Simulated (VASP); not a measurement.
Input:

```xyz
12
Lattice="4.8775 0.0000 0.0000 0.0000 3.4489 0.0000 0.0000 0.0000 25.3698" Properties=species:S:1:pos:R:3 pbc="T T T"
Be     0.0000     0.0000    16.9960
Be     2.4387     1.7245    15.2716
Be     0.0000     0.0000    13.5471
Be     2.4387     1.7245    11.8227
Be     0.0000     0.0000    10.0982
Be     2.4387     1.7245     8.3738
S      1.2194     0.0000    15.2716
S      3.6581     1.7245    16.9960
S      1.2194     0.0000    11.8227
S      3.6581     1.7245    13.5471
S      1.2194     0.0000     8.3738
S      3.6581     1.7245    10.0982
```

Calculation: PBE GGA, VASP's PBE PAW potentials (set 64) (plane waves; VASP 6.6.1). Settings: PREC = Normal, EDIFF = 1E-5, 400 eV cut-off, 4×6×1 Γ-centred mesh, Gaussian smearing of 0.050 eV, potentials Be S.

Task: The ions are relaxed. What does this cell relax into?

Result: 
```xyz
12
Lattice="4.8775 0.0000 0.0000 0.0000 3.4489 0.0000 0.0000 0.0000 25.3698" Properties=species:S:1:pos:R:3 pbc="T T T"
Be     4.6109     0.0000    16.6059
Be     2.5089     1.7245    15.3420
Be     0.0658     0.0000    13.5249
Be     2.5046     1.7245    11.8449
Be     0.0701     0.0000    10.0279
Be     2.1722     1.7245     8.7639
S      1.2849     0.0000    15.2732
S      3.6676     1.7245    17.0957
S      1.2750     0.0000    11.8063
S      3.7137     1.7245    13.5635
S      1.2289     0.0000     8.2741
S      3.7237     1.7245    10.0966
```

Task: How much energy does the relaxation gain?

Result: The energy (σ→0) changes by -95.4 meV/atom, in 16 ionic steps.

```json
[
 {"step": "1", "E(σ→0) (eV)": "-57.6375", "max force (eV/Å)": "2.288", "pressure (GPa)": "-1.09", "volume (Å³)": "426.77"},
 {"step": "2", "E(σ→0) (eV)": "-58.2346", "max force (eV/Å)": "1.368", "pressure (GPa)": "-0.80", "volume (Å³)": "426.77"},
 {"step": "3", "E(σ→0) (eV)": "-58.4618", "max force (eV/Å)": "0.695", "pressure (GPa)": "-0.49", "volume (Å³)": "426.77"},
 {"step": "4", "E(σ→0) (eV)": "-58.6188", "max force (eV/Å)": "0.461", "pressure (GPa)": "-0.60", "volume (Å³)": "426.77"},
 {"step": "5", "E(σ→0) (eV)": "-58.7205", "max force (eV/Å)": "0.346", "pressure (GPa)": "-0.73", "volume (Å³)": "426.77"},
 {"step": "6", "E(σ→0) (eV)": "-58.7542", "max force (eV/Å)": "0.202", "pressure (GPa)": "-0.61", "volume (Å³)": "426.77"},
 {"step": "7", "E(σ→0) (eV)": "-58.7567", "max force (eV/Å)": "0.206", "pressure (GPa)": "-0.56", "volume (Å³)": "426.77"},
 {"step": "8", "E(σ→0) (eV)": "-58.7695", "max force (eV/Å)": "0.107", "pressure (GPa)": "-0.50", "volume (Å³)": "426.77"},
 {"step": "9", "E(σ→0) (eV)": "-58.7718", "max force (eV/Å)": "0.148", "pressure (GPa)": "-0.46", "volume (Å³)": "426.77"},
 {"step": "10", "E(σ→0) (eV)": "-58.7777", "max force (eV/Å)": "0.083", "pressure (GPa)": "-0.43", "volume (Å³)": "426.77"},
 {"step": "11", "E(σ→0) (eV)": "-58.7777", "max force (eV/Å)": "0.086", "pressure (GPa)": "-0.43", "volume (Å³)": "426.77"},
 {"step": "12", "E(σ→0) (eV)": "-58.7803", "max force (eV/Å)": "0.073", "pressure (GPa)": "-0.38", "volume (Å³)": "426.77"},
 {"step": "13", "E(σ→0) (eV)": "-58.7804", "max force (eV/Å)": "0.079", "pressure (GPa)": "-0.36", "volume (Å³)": "426.77"},
 {"step": "14", "E(σ→0) (eV)": "-58.7819", "max force (eV/Å)": "0.035", "pressure (GPa)": "-0.34", "volume (Å³)": "426.77"},
 {"step": "15", "E(σ→0) (eV)": "-58.7822", "max force (eV/Å)": "0.041", "pressure (GPa)": "-0.32", "volume (Å³)": "426.77"},
 {"step": "16", "E(σ→0) (eV)": "-58.7828", "max force (eV/Å)": "0.025", "pressure (GPa)": "-0.28", "volume (Å³)": "426.77"}
]
```

The cell is a thin slab with vacuum, built from BeS (zinc blende): (110) face.
